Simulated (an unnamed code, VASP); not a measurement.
## AlRu32 (twin(10-13) boundary in hcp Ru with Al (substitutional)): VASP beside the unnamed code

One calculation is typed for both programs; each brings its own data sets. How far apart do they land? Of the first pair: The structure shown is the start of the unnamed-code relaxation below; VASP solves that cell, so the two are compared at the walk's first step.

Program: the unnamed code. Level of theory: plane waves, with VASP 6.6.1 beside it; PBE. Results are calculated unless marked as measured.

### Step 1. The structure

The cell holds 33 atoms: 32 Ru and 1 Al. Cell: a = 8.342 Å, b = 2.706 Å, c = 31.616 Å, α = 90.0°, β = 90.0°, γ = 80.7°. It derives from Ru. As first built, before any earlier steps moved the atoms or strained the cell (in the runner's words): plane [1, 0, 3]; removed 1; opened 0.3. Vacuum lies along c.

### Step 2. The unnamed code: relaxation, PBE

The unnamed code runs on its PAW soft_1 files.

The two programs are compared at the cell with which this relaxation starts, whose forces are those of its first step.

input.yaml reads:

```yaml
crystal:
  lattice:
    - [8.3417110409, 0.0, 0.0]
    - [0.4388400416, 2.669976228, 0.0]
    - [0.0, 0.0, 31.6163062302]
  atoms:
    - { symbol: Ru, position: [0.708785593, 0.1039405368, 0.1581462415] }
    - { symbol: Ru, position: [0.0061764829, 0.955245092, 0.1902757162] }
    - { symbol: Ru, position: [0.4656546609, 0.7255060029, 0.1967016111] }
    - { symbol: Ru, position: [0.7630455507, 0.576810558, 0.2288310859] }
    - { symbol: Ru, position: [0.2225237287, 0.3470714689, 0.2352569808] }
    - { symbol: Ru, position: [0.5199146185, 0.1983760241, 0.2673864555] }
    - { symbol: Ru, position: [0.9793927965, 0.968636935, 0.2738123504] }
    - { symbol: Ru, position: [0.2767836864, 0.8199414902, 0.3059418252] }
    - { symbol: Ru, position: [0.7362618643, 0.5902024011, 0.3123677201] }
    - { symbol: Ru, position: [0.0336527542, 0.4415069563, 0.3444971948] }
    - { symbol: Ru, position: [0.4931309322, 0.2117678672, 0.3509230898] }
    - { symbol: Ru, position: [0.790521822, 0.0630724224, 0.3830525645] }
    - { symbol: Ru, position: [0.25, 0.8333333333, 0.3894784594] }
    - { symbol: Al, position: [0.5473908898, 0.6846378885, 0.4216079341] }
    - { symbol: Ru, position: [0.25, 0.8333333333, 0.4632261833] }
    - { symbol: Ru, position: [0.790521822, 0.0630724224, 0.4696520783] }
    - { symbol: Ru, position: [0.4931309322, 0.2117678672, 0.501781553] }
    - { symbol: Ru, position: [0.0336527542, 0.4415069563, 0.5082074479] }
    - { symbol: Ru, position: [0.7362618643, 0.5902024011, 0.5403369226] }
    - { symbol: Ru, position: [0.2767836864, 0.8199414902, 0.5467628176] }
    - { symbol: Ru, position: [0.9793927965, 0.968636935, 0.5788922923] }
    - { symbol: Ru, position: [0.5199146185, 0.1983760241, 0.5853181872] }
    - { symbol: Ru, position: [0.2225237287, 0.3470714689, 0.6174476619] }
    - { symbol: Ru, position: [0.7630455507, 0.576810558, 0.6238735569] }
    - { symbol: Ru, position: [0.4656546609, 0.7255060029, 0.6560030316] }
    - { symbol: Ru, position: [0.0061764829, 0.955245092, 0.6624289265] }
    - { symbol: Ru, position: [0.708785593, 0.1039405368, 0.6945584013] }
    - { symbol: Ru, position: [0.2493074151, 0.3336796259, 0.7009842962] }
    - { symbol: Ru, position: [0.9519165252, 0.4823750707, 0.7331137709] }
    - { symbol: Ru, position: [0.4924383472, 0.7121141598, 0.7395396658] }
    - { symbol: Ru, position: [0.1950474574, 0.8608096046, 0.7716691406] }
    - { symbol: Ru, position: [0.7355692794, 0.0905486937, 0.7780950355] }
    - { symbol: Ru, position: [0.4381783896, 0.2392441385, 0.8102245102] }
kpoints:
  mp_grid: { grid: [3, 9, 1] }
hamiltonian:
  xc: pbe
  pseudopotentials: { kind: paw, paw: { folder: soft_1 } }
scf:
  occupations: { method: fermi_dirac, width: 0.1 }
relax:
  f_tol: 0.03
  max_steps: 80
  constraints: [{ sites: [0, 1, 2, 3, 4, 5] }]
```

Run with:

```
dft run input.yaml --threads 4 --pin off --max-ram 15360MiB --backend cpu --events-out ev --progress --plain --runs-dir out
```

Numbers of over 12 decimals in the logs are rounded to 6 here.

The program printed:

```text
Warning: crystal.symmetry: narrowed to the stabiliser of the k-point mesh — unitary ops 2 → 1; excluded 1 operation that carries a point of the 3×9×1 mesh (shift [0, 0, 0]) off the mesh (the run samples exactly the mesh kpoints.mp_grid names, as under crystal.symmetry.detect: false, and its converged state has the mesh's symmetry, not the crystal's; ε∞, the Born charges and the force constants of a linear response (`dielectric:` by the response, `phonons.method: dfpt`) are averaged over those of the crystal's operations that the state keeps within a tolerance, where `mesh_tensors`, `unaveraged_element` or `gamma_mean_max_change_ev_ang2` stands beside them; [rest of the remark cut]
Engine: dft, aarch64-unknown-linux-gnu
Pseudopotentials: kind: paw
Pseudopotential: Ru, paw, valence charge 16, recommended cutoff 420 eV (normal), soft_1/Ru.paw
Pseudopotential: Al, paw, valence charge 3, recommended cutoff 420 eV (normal), soft_1/Al.paw
Functional definition: PBE
  parameter kappa = 0.804
  parameter beta = 0.066725
  exchange = pbe_x(kappa = kappa, mu = beta*pi^2/3)
  correlation = pbe_c(beta = beta)
Crystal: 33 atoms, lattice volume = 704.164 Å³
Basis set: ecut = 420 eV, 13839 PW (Γ), exchange–correlation on 120×40×432 points (8 copies of the dense FFT grid, shifted against one another)
Bands: 309, of which v1, the nominal top of the filled ones, is band 258 counted from 1 (257 counted from 0)
Symmetry: 1 space group operations
k-points: 14 of 27 (time reversal used)
Non-local potential: Ru, projectors of the file, l = 0: 3, l = 1: 2, l = 2: 2, l = 3: 1
Non-local potential: Al, projectors of the file, l = 0: 2, l = 1: 2, l = 2: 1
PAW form: soft (Blöchl's): semilocal exchange-correlation on the pseudo side does not see the compensation charge
PAW one-centre angular grid: Ru, 590 points (default); XC on 64 Gauss nodes
PAW one-centre angular grid: Al, 110 points (default); XC on 64 Gauss nodes
Initial density: superposition of atomic densities (neutral atoms: chi_scale 0, normalization atom)
Initial wavefunctions: pseudopotential atomic-orbital guess
Functional: x = pbe(κ = 0.804, μ = 0.219515), c = pbe(β = 0.066725)
SCF iter   1: F=—  HF=-188667.547171 eV  |F-HF|=—  |Δ(HF+E_count)|=         —  Δρ=9.44e-2  dr2=2.07e2  ethr=3.10e-3  ⟨swp⟩=7.4  Hψ=16817  notcnv=0  defer=10
preconditioner: auto → LDOS  [metal: Δε(μ)=0.002 eV  Ē_g=4.911 eV  σ=0.100 eV  W_gap=0.01  n_scr=192 (ndim 8)  ℏωp=22.5 eV  f_vac=0.299  D(μ)=30.54/eV (n_scr^D=266)  β→1.0]
SCF iter   2: F=—  HF=-188670.063271 eV  |F-HF|=—  |Δ(HF+E_count)|=    2.52e0  Δρ=9.93e-2  dr2=1.10e2  ethr=3.10e-3  ⟨swp⟩=4.0  Hψ=11958  notcnv=0  defer=23
SCF iter   3: F=—  HF=-188646.618304 eV  |F-HF|=—  |Δ(HF+E_count)|=    2.34e1  Δρ=6.77e-3  dr2=6.38e-1  ethr=3.10e-3  ⟨swp⟩=3.0  Hψ=10280  notcnv=0  defer=38
SCF iter   4: F=—  HF=-188646.518930 eV  |F-HF|=—  |Δ(HF+E_count)|=   9.94e-2  Δρ=3.29e-3  dr2=1.53e-1  ethr=1.24e-4  ⟨swp⟩=3.3  Hψ=9795  notcnv=0  defer=38
SCF iter   5: F=—  HF=-188646.489222 eV  |F-HF|=—  |Δ(HF+E_count)|=   2.97e-2  Δρ=1.09e-3  dr2=2.50e-2  ethr=2.98e-5  ⟨swp⟩=2.1  Hψ=6678  notcnv=0  defer=38
SCF iter   6: F=—  HF=-188646.490341 eV  |F-HF|=—  |Δ(HF+E_count)|=   1.12e-3  Δρ=4.47e-4  dr2=2.52e-3  ethr=4.86e-6  ⟨swp⟩=2.2  Hψ=6215  notcnv=0  defer=38
SCF iter   7: F=—  HF=-188646.491879 eV  |F-HF|=—  |Δ(HF+E_count)|=   1.54e-3  Δρ=1.48e-4  dr2=1.03e-3  ethr=4.89e-7  ⟨swp⟩=2.5  Hψ=6753  notcnv=0  defer=38
SCF iter   8: F=—  HF=-188646.491855 eV  |F-HF|=—  |Δ(HF+E_count)|=   2.37e-5  Δρ=6.59e-5  dr2=1.06e-4  ethr=2.00e-7  ⟨swp⟩=2.1  Hψ=6244  notcnv=0  defer=38
SCF iter   9: F=—  HF=-188646.491872 eV  |F-HF|=—  |Δ(HF+E_count)|=   1.67e-5  Δρ=3.22e-5  dr2=2.26e-5  ethr=2.05e-8  ⟨swp⟩=2.1  Hψ=6301  notcnv=0  defer=38
SCF iter  10: F=-188646.491869 eV  HF=-188646.491870 eV  |F-HF|=1.58e-6  |Δ(HF+E_count)|=   1.16e-6  Δρ=1.16e-5  dr2=2.53e-6  ethr=4.37e-9  ⟨swp⟩=4.6  Hψ=12474  notcnv=0
SCF 1 converged in 10 iterations: F = -188646.491869 eV  dr2 = 2.53e-6
  greatest PAW one-centre occupation: 1.000 electrons in one spin orbital (limit 2), on the Ru atom at site 18 (counted from 0), in its partial waves of l = 0
relax step   1: F+E_penalty+E_count = -188646.49186888 eV  Δ(F+E_penalty+E_count) = +0.000e0 eV  max|allowed force component| = 1.097e0 eV/Å  Δτ_max = 0.0000 Å  (10 SCF iters, dr2 threshold 2.25e-5 eV, accepted)
[...]
relax step   3: F+E_penalty+E_count = -188647.07565614 eV  Δ(F+E_penalty+E_count) = -1.270e-1 eV  max|allowed force component| = 1.451e-1 eV/Å  Δτ_max = 0.1107 Å  (6 SCF iters, dr2 threshold 5.02e-5 eV, accepted)
[...]
relax step   4: F+E_penalty+E_count = -188647.08089561 eV  Δ(F+E_penalty+E_count) = -5.239e-3 eV  max|allowed force component| = 6.849e-2 eV/Å  Δτ_max = 0.0125 Å  (5 SCF iters, dr2 threshold 1.32e-6 eV, accepted)
[...]
relax step   5: F+E_penalty+E_count = -188647.08178277 eV  Δ(F+E_penalty+E_count) = -8.872e-4 eV  max|allowed force component| = 1.821e-2 eV/Å  Δτ_max = 0.0091 Å  (7 SCF iters, accepted)
SCF converged after 7 iterations
Free energy (F): -188647.081783 eV
Harris-Foulkes:  -188647.081783 eV  (|F-HF|=1.14e-9)
Internal energy: -188645.974003 eV  (E = F + TS)
E sigma→0 (E₀):  -188646.527893 eV
Entropy (-TS):   -1.107780 eV (-33.569 meV/atom)
Fermi energy:    12.932922 eV
--- Per-component energies (eV) ---
  E_band       = -7029.091490
  E_kinetic    = 14721.935917
  E_local      = -663425.877837  (includes V_loc(G=0)·N_el)
  E_nonlocal   = 13236.367135
  E_hartree    = 322244.861475
  E_xc         = -5460.246877
  E_vxc        = -6884.500211  (∫ρ·V_xc dr)
  E_paw        = -112524.313333  (= ΣΔE_a)
  E_vpaw       = -9166.772834  (= ΣTr[D̂ρ^β])
  E_aug_tail   = 0.020353  (compensation charges beyond the density's cutoff)
  E_ewald      = 242561.279165
  E_smearing   = -1.107780  (= −TS)
  E_closure    = -0.000000  (closes the sum)
  Σ components = -188647.081783   (vs F -188647.081783, Δ=0.00e0)
--- Forces (eV/Å), atoms counted from 1 ---
  atom   1  Ru    -0.15410684     0.02924071     0.98810621
  atom   2  Ru    -0.48730926     0.07615038     0.63730967
  atom   3  Ru     0.60702961    -0.10105976     0.45242883
  atom   4  Ru     0.03108500    -0.00314035    -0.75398145
  atom   5  Ru     0.29106902    -0.04907633    -0.83618323
  atom   6  Ru    -0.28732693     0.04826507    -0.49121093
  atom   7  Ru     0.00165755    -0.00027494     0.00366694
  atom   8  Ru    -0.00383987     0.00063797    -0.00201742
  atom   9  Ru     0.00164886    -0.00024382     0.00335877
  atom  10  Ru     0.00555235    -0.00087817    -0.01017225
  atom  11  Ru     0.00063179    -0.00002146     0.00105837
  atom  12  Ru    -0.00626077     0.00115207     0.00513442
  atom  13  Ru     0.00008409     0.00010136     0.00895888
  atom  14  Al     0.00411699    -0.00069367    -0.00322552
  atom  15  Ru    -0.00082256    -0.00011882    -0.01013388
  atom  16  Ru    -0.00733042     0.00102326    -0.00160620
  atom  17  Ru     0.00091065    -0.00019649     0.00202521
  atom  18  Ru     0.00258567    -0.00042570     0.00717765
  atom  19  Ru     0.00047060    -0.00006524    -0.00732001
  atom  20  Ru    -0.00051129     0.00002726    -0.00316877
  atom  21  Ru     0.00577808    -0.00092740     0.00198532
  atom  22  Ru    -0.00151949     0.00011068    -0.00111525
  atom  23  Ru    -0.00628909     0.00100458    -0.00013520
  atom  24  Ru    -0.00219906     0.00042235    -0.00383127
  atom  25  Ru     0.00316975    -0.00054439     0.00307839
  atom  26  Ru     0.00459080    -0.00097361     0.00022275
  atom  27  Ru    -0.00073840     0.00015468     0.00690407
  atom  28  Ru    -0.00242708     0.00052559    -0.00443529
  atom  29  Ru    -0.00131053     0.00028907     0.00724366
  atom  30  Ru     0.00686091    -0.00124417     0.01821348
  atom  31  Ru     0.00891414    -0.00161786     0.00145691
  atom  32  Ru    -0.00202193     0.00027276    -0.00849134
  atom  33  Ru    -0.01218276     0.00211752    -0.01141204
  max |Σ_I F_I| component: 1.11e-4 eV/Å
--- Relaxed structure (5 steps of the walk, 5 accepted, 0 SCFs on fresh bases) ---
  F+E_penalty+E_count = -188647.08178277 eV   max|allowed force component| = 1.821e-2 eV/Å
  atoms:
    - { symbol: Ru, position: [0.708786, 0.103941, 0.158146] }
    - { symbol: Ru, position: [0.00617648, 0.955245, 0.1902757162] }
    - { symbol: Ru, position: [0.4656546609, 0.725506, 0.196702] }
    - { symbol: Ru, position: [0.763046, 0.576811, 0.228831] }
    - { symbol: Ru, position: [0.222524, 0.347071, 0.235257] }
    - { symbol: Ru, position: [0.5199146185, 0.198376, 0.267386] }
    - { symbol: Ru, position: [0.977709, 0.969416, 0.273037] }
    - { symbol: Ru, position: [0.276100, 0.820277, 0.305145] }
    - { symbol: Ru, position: [0.732131, 0.592485, 0.313761] }
    - { symbol: Ru, position: [0.025216, 0.445564, 0.344558] }
    - { symbol: Ru, position: [0.486518, 0.214808, 0.351728] }
    - { symbol: Ru, position: [0.798409, 0.059039, 0.384846] }
    - { symbol: Ru, position: [0.240852, 0.837838, 0.387979] }
    - { symbol: Al, position: [0.548004, 0.683965, 0.423715] }
    - { symbol: Ru, position: [0.242024, 0.836806, 0.460132] }
    - { symbol: Ru, position: [0.796093, 0.059727, 0.463246] }
    - { symbol: Ru, position: [0.486363, 0.214625, 0.496167] }
    - { symbol: Ru, position: [0.024912, 0.445437, 0.502974] }
    - { symbol: Ru, position: [0.732559, 0.591748, 0.534306] }
    - { symbol: Ru, position: [0.276389, 0.819606, 0.543218] }
    - { symbol: Ru, position: [0.978671, 0.968738, 0.573702] }
    - { symbol: Ru, position: [0.518420, 0.198892, 0.581035] }
    - { symbol: Ru, position: [0.219194, 0.348188, 0.613582] }
    - { symbol: Ru, position: [0.763037, 0.576638, 0.618798] }
    - { symbol: Ru, position: [0.465552, 0.725422, 0.652022] }
    - { symbol: Ru, position: [0.00624966, 0.954893, 0.658686] }
    - { symbol: Ru, position: [0.708401, 0.103931, 0.690328] }
    - { symbol: Ru, position: [0.247072, 0.334629, 0.697225] }
    - { symbol: Ru, position: [0.953247, 0.481322, 0.731481] }
    - { symbol: Ru, position: [0.494180, 0.711204, 0.736399] }
    - { symbol: Ru, position: [0.201371, 0.857252, 0.766130] }
    - { symbol: Ru, position: [0.732782, 0.091625, 0.771299] }
    - { symbol: Ru, position: [0.433585, 0.241758, 0.803233] }
```

Wall time 12 min (4 threads of Arm Neoverse V1, shared host); peak memory 4.9 GiB.

Reading the cycles: dr2 is the Hartree energy of the density residual (eV), the measure of convergence; HF is the Harris–Foulkes estimate of the energy, which meets the free energy F at convergence.

### Step 3. VASP: single point, PBE, start cell, pair 1

The same cell, functional, mesh and smearing now go to VASP, with its own data sets.

Lines of VASP's logs that name or quote its potential files are left out.

INCAR reads:

```
SYSTEM = AlRu32
PREC = Accurate
ENCUT = 400
EDIFF = 1E-06
NELM = 120
ISMEAR = -1
SIGMA = 0.1
LREAL = Auto
ALGO = Normal
GGA = PE
NBANDS = 264
LASPH = .TRUE.
LORBIT = 11
LWAVE = .FALSE.
LCHARG = .FALSE.
ISIF = 2
GGA_COMPAT = .FALSE.
KPAR = 4
```

POSCAR reads:

```
AlRu32
1.0
    8.3417110409      0.0000000000      0.0000000000
    0.4388400416      2.6699762280      0.0000000000
    0.0000000000      0.0000000000     31.6163062302
Ru Al
32 1
Direct
    0.7087856032      0.1039405641      0.1581462415
    0.0061764490      0.9552451412      0.1902757063
    0.4656546913      0.7255060200      0.1967015993
    0.7630455524      0.5768105895      0.2288310958
    0.2225237799      0.3470714757      0.2352569888
    0.5199146410      0.1983760452      0.2673864536
    0.9793927433      0.9686369940      0.2738123466
    0.2767837292      0.8199415011      0.3059418115
    0.7362618516      0.5902024399      0.3123677044
    0.0336526979      0.4415070167      0.3444972009
    0.4931309402      0.2117678956      0.3509230939
    0.7905217816      0.0630724749      0.3830525588
    0.2500000283      0.8333333515      0.3894784517
    0.2500000283      0.8333333515      0.4632261876
    0.7905217816      0.0630724749      0.4696520805
    0.4931309402      0.2117678956      0.5017815454
    0.0336526979      0.4415070167      0.5082074384
    0.7362618516      0.5902024399      0.5403369349
    0.2767837292      0.8199415011      0.5467628278
    0.9793927433      0.9686369940      0.5788922927
    0.5199146410      0.1983760452      0.5853181857
    0.2225237799      0.3470714757      0.6174476505
    0.7630455524      0.5768105895      0.6238735435
    0.4656546913      0.7255060200      0.6560030400
    0.0061764490      0.9552451412      0.6624289330
    0.7087856032      0.1039405641      0.6945583978
    0.2493073609      0.3336796852      0.7009842908
    0.9519165145      0.4823751084      0.7331137556
    0.4924383921      0.7121141696      0.7395396802
    0.1950474308      0.8608096503      0.7716691451
    0.7355693040      0.0905487137      0.7780950381
    0.4381783427      0.2392441943      0.8102245029
    0.5473908698      0.6846379308      0.4216079482
```

KPOINTS reads:

```
Automatic mesh
0
Gamma
3 9 1
0 0 0
```

Potentials, in the order of the species: Ru_pv and Al (PBE family, release 64).

Run with:

```
mpirun -np 4 vasp_std
```

The program printed:

```text
[banner, memory and clock lines left out]
running    4 mpi-ranks, on    1 nodes
[...]
LDA part: xc-table for (Slater+PW92), standard interpolation
|                                                                             |
|           W    W    AA    RRRRR   N    N  II  N    N   GGGG   !!!           |
|           W    W   A  A   R    R  NN   N  II  NN   N  G    G  !!!           |
|           W    W  A    A  R    R  N N  N  II  N N  N  G       !!!           |
|           W WW W  AAAAAA  RRRRR   N  N N  II  N  N N  G  GGG   !            |
|           WW  WW  A    A  R   R   N   NN  II  N   NN  G    G                |
|           W    W  A    A  R    R  N    N  II  N    N   GGGG   !!!           |
|                                                                             |
|     Your reciprocal lattice and k-lattice belong to different lattice       |
|     classes:                                                                |
|                                                                             |
|        The reciprocal lattice is base centered orthorhombic,                |
|        whereas your k-lattice is simple monoclinic.                         |
|                                                                             |
|     Results are often still useful ...                                      |
|                                                                             |

 POSCAR, INCAR and KPOINTS ok, starting setup
[...]
entering main loop
       N       E                     dE             d eps       ncg     rms          rms(c)
DAV:   1     0.495873077701E+04    0.49587E+04   -0.24948E+05  8152   0.147E+03
DAV:   2    -0.672345917372E+02   -0.50260E+04   -0.48706E+04  7168   0.498E+02
DAV:   3    -0.294664833970E+03   -0.22743E+03   -0.21468E+03  9800   0.943E+01
DAV:   4    -0.310344909279E+03   -0.15680E+02   -0.15130E+02  8896   0.174E+01
[...]
DAV:  55    -0.288727273638E+03   -0.29570E-05   -0.35658E-07  4224   0.107E-03    0.103E-03
DAV:  56    -0.288727275637E+03   -0.19988E-05   -0.34816E-07  4248   0.891E-04    0.475E-04
DAV:  57    -0.288727275965E+03   -0.32842E-06   -0.77649E-08  3824   0.557E-04
   1 F= -.28872728E+03 E0= -.28815061E+03  d E =-.115334E+01
```

Parts of OUTCAR (step 3):

```text
  Total      -16.3240318     -8.3151275    -13.5236052      1.3528997     -0.0496934      0.3023433
  in kB      -37.1419198    -18.9193334    -30.7701348      3.0782403     -0.1130669      0.6879189
  external PRESSURE =     -28.9437960 kB  Pullay stress =       0.0000000 kB

 POSITION                                       TOTAL-FORCE (eV/Angst)
 -----------------------------------------------------------------------------------
      5.95810      0.27752      5.00000        -0.149507      0.024573      0.987149
      0.47072      2.55048      6.01581        -0.469205      0.077119      0.753772
      4.20274      1.93708      6.21898         0.575268     -0.094552      0.483862
      6.61823      1.54007      7.23479         0.216136     -0.035524     -0.885395
      2.00854      0.92667      7.43796         0.304329     -0.050020     -0.719039
      4.42403      0.52966      8.45377        -0.214864      0.035315     -0.643824
      8.59489      2.58624      8.65693         0.057319     -0.009421     -0.387558
      2.66867      2.18922      9.67275         0.180906     -0.029734     -0.259105
      6.40069      1.57583      9.87591         0.024383     -0.004008      0.365888
      0.47447      1.17881     10.89173        -0.628171      0.103247      0.439539
      4.20649      0.56542     11.09489        -0.562293      0.092419     -0.022784
      6.62198      0.16840     12.11071         0.667824     -0.109764      0.801158
      2.45113      2.22498     12.31387        -0.275857      0.045340      0.004483
      2.45113      2.22498     14.64550         0.083336     -0.013697     -0.000475
[...]
-----------------------------------------------------------------------------------
    total drift:                                0.013971     -0.002283     -0.001530

  FREE ENERGIE OF THE ION-ELECTRON SYSTEM (eV)
  ---------------------------------------------------
  free  energy   TOTEN  =      -288.7272759650 eV

  energy  without entropy=     -287.5739408797  energy(sigma->0) =     -288.15060842

[... 3 further parts left out ...]
[key lines of the parts left out:]
E-fermi :   6.4517
```

(Continued in part 2 of 2.)

[Lines on the potential files, build, host, timing and source positions are cut from VASP's logs without a mark.]

[Logs are printed without paths, hosts, clocks, repeated set-up lines and the standing remarks that a program may print on its own settings, such as how far it seeks lower states.]

[Hosts, paths, dates, database ids (printed as entryN), source tags and the programs' standing remarks are cut or masked in the printed files.]

[VASP runs that did not converge can be left out without a line of their own.]
